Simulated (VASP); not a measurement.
Calculation: PBE GGA with D3 dispersion (Becke-Johnson damping), VASP's PBE PAW potentials (set 64) (plane waves; VASP).

Input for VASP

INCAR:
```
! general
SYSTEM   =  Sn
PREC     =  Accurate
ENCUT    =  520
LREAL    =  .FALSE.
LASPH    =  .TRUE.   ! aspherical one-centre terms

! electronic loop
EDIFF    =  1E-7   ! SCF stop (eV)
NELM     =  100
ALGO     =  Normal   ! blocked Davidson
LMAXMIX  =  4

! smearing
ISMEAR   =  1   ! Methfessel-Paxton
SIGMA    =  0.1   ! width (eV)

! functional
GGA      =  PE   ! PBE
IVDW     =  12

! ions
ISIF     =  2

! output
LWAVE    =  .FALSE.
LCHARG   =  .FALSE.
```

### KPOINTS
```
Automatic mesh
0
G
10 10 10
```

POSCAR:
```
Sn
1
    0.0000000000     3.2517055740     3.2517055740
    3.2517055740     0.0000000000     3.2517055740
    3.2517055740     3.2517055740     0.0000000000
Sn
2
Direct
  0.0000000000   0.0000000000   0.0000000000
  0.2500000000   0.2500000000   0.2500000000
```

POTCAR, in this order: Sn_d (PBE.64 set). Program: vasp_std.

The run wrote:

**OSZICAR**
```
       N       E                     dE             d eps       ncg     rms          rms(c)
DAV:   1     0.202203861373E+03    0.20220E+03   -0.15068E+04  1692   0.224E+03
DAV:   2     0.112600383971E+02   -0.19094E+03   -0.18873E+03  1692   0.432E+02
DAV:   3    -0.707240939416E+01   -0.18332E+02   -0.18191E+02  1858   0.143E+02
DAV:   4    -0.768388935896E+01   -0.61148E+00   -0.60993E+00  1908   0.282E+01
DAV:   5    -0.770828112699E+01   -0.24392E-01   -0.24391E-01  2296   0.524E+00    0.323E+00
DAV:   6    -0.766667630221E+01    0.41605E-01   -0.30081E-02  2026   0.241E+00    0.189E+00
DAV:   7    -0.764648067277E+01    0.20196E-01   -0.51159E-02  1812   0.256E+00    0.170E-01
DAV:   8    -0.764826521397E+01   -0.17845E-02   -0.53984E-03  1798   0.933E-01    0.607E-02
DAV:   9    -0.764869333202E+01   -0.42812E-03   -0.63180E-04  2018   0.163E-01    0.168E-02
DAV:  10    -0.764870220016E+01   -0.88681E-05   -0.33216E-05  2052   0.591E-02    0.588E-03
DAV:  11    -0.764870633035E+01   -0.41302E-05   -0.88675E-06  1788   0.183E-02    0.205E-03
DAV:  12    -0.764870659269E+01   -0.26234E-06   -0.21217E-07  1432   0.360E-03    0.650E-04
DAV:  13    -0.764870657030E+01    0.22389E-07   -0.38388E-08  1298   0.171E-03
   1 F= -.82589713E+01 E0= -.82590116E+01  d E =0.121024E-03
```

File OUTCAR:
```
------------------------ aborting loop because EDIFF is reached ----------------------------------------
 Edisp (eV)   -0.61026
  FORCE on cell =-STRESS in cart. coord.  units (eV):
  Direction    XX          YY          ZZ          XY          YZ          ZX
  --------------------------------------------------------------------------------------
  Total       0.54989     0.54989     0.54989    -0.00000    -0.00000    -0.00000
  in kB      12.81208    12.81208    12.81208    -0.00000    -0.00000    -0.00000
  external pressure =       12.81 kB  Pullay stress =        0.00 kB
  volume of cell :       68.76
      direct lattice vectors                 reciprocal lattice vectors
     0.000000000  3.251705574  3.251705574    -0.153765459  0.153765459  0.153765459
     3.251705574  0.000000000  3.251705574     0.153765459 -0.153765459  0.153765459
     3.251705574  3.251705574  0.000000000     0.153765459  0.153765459 -0.153765459
 POSITION                                       TOTAL-FORCE (eV/Angst)
 -----------------------------------------------------------------------------------
      0.00000      0.00000      0.00000        -0.000000     -0.000000      0.000000
      1.62585      1.62585      1.62585         0.000000      0.000000      0.000000
 -----------------------------------------------------------------------------------
    total drift:                                0.000000      0.000000      0.000000
  FREE ENERGIE OF THE ION-ELECTRON SYSTEM (eV)
  ---------------------------------------------------
  free  energy   TOTEN  =        -8.2589712696 eV

  energy  without entropy=       -8.2590922932  energy(sigma->0) =       -8.25901161
```
(Selected blocks of OUTCAR.)

**OUTCAR**
```
 val. band max:        5.4677347196   @ k =   0.1000   0.0000   0.0000

 cond. band min:       5.5558290929   @ k =   0.5000   0.0000   0.0000


 Fermi energy:         5.5471505317

 k-point     1 :       0.0000    0.0000    0.0000
  band No.  band energies     occupation
      1     -16.0967      2.00000
      2     -16.0967      2.00000
      3     -16.0967      2.00000
      4     -16.0380      2.00000
      5     -16.0380      2.00000
      6     -15.7343      2.00000
      7     -15.7343      2.00000
      8     -15.7343      2.00000
      9     -15.7258      2.00000
     10     -15.7258      2.00000
     11      -4.9873      2.00000
     12       4.8932      2.00000
     13       5.6609     -0.06831
     14       5.6609     -0.06831
     15       5.6609     -0.06831
     16       7.7345      0.00000
     17       7.7345      0.00000
     18       7.7345      0.00000

 k-point     2 :       0.1000    0.0000    0.0000
  band No.  band energies     occupation
      1     -16.1042      2.00000
      2     -16.1042      2.00000
      3     -16.0944      2.00000
      4     -16.0278      2.00000
      5     -16.0278      2.00000
      6     -15.7512      2.00000
      7     -15.7512      2.00000
      8     -15.7373      2.00000
      9     -15.7107      2.00000
     10     -15.7107      2.00000
     11      -4.8910      2.00000
     12       3.7711      2.00000
     13       5.4677      1.97708
     14       5.4677      1.97708
     15       6.1305     -0.00000
     16       7.9830      0.00000
     17       7.9830      0.00000
     18       8.1649      0.00000

 k-point     3 :       0.2000    0.0000    0.0000
  band No.  band energies     occupation
      1     -16.1167      2.00000
      2     -16.1167      2.00000
      3     -16.0880      2.00000
      4     -16.0083      2.00000
      5     -16.0083      2.00000
      6     -15.7700      2.00000
      7     -15.7700      2.00000
      8     -15.7453      2.00000
      9     -15.6960      2.00000
...
```

Unless said otherwise, spin-orbit coupling is left out, though it shifts the bands of the heavy elements here.

The compound is Sn in the diamond structure, grey tin, stable below 13 °C. This cell is one point of a volume scan, at 0.97 of the reference volume. It comes out metallic: the "val. band max" and "cond. band min" above are only the mesh levels next to the Fermi energy, not the edges of a gap, since bands 13 and 14 rise above the Fermi energy at Γ.
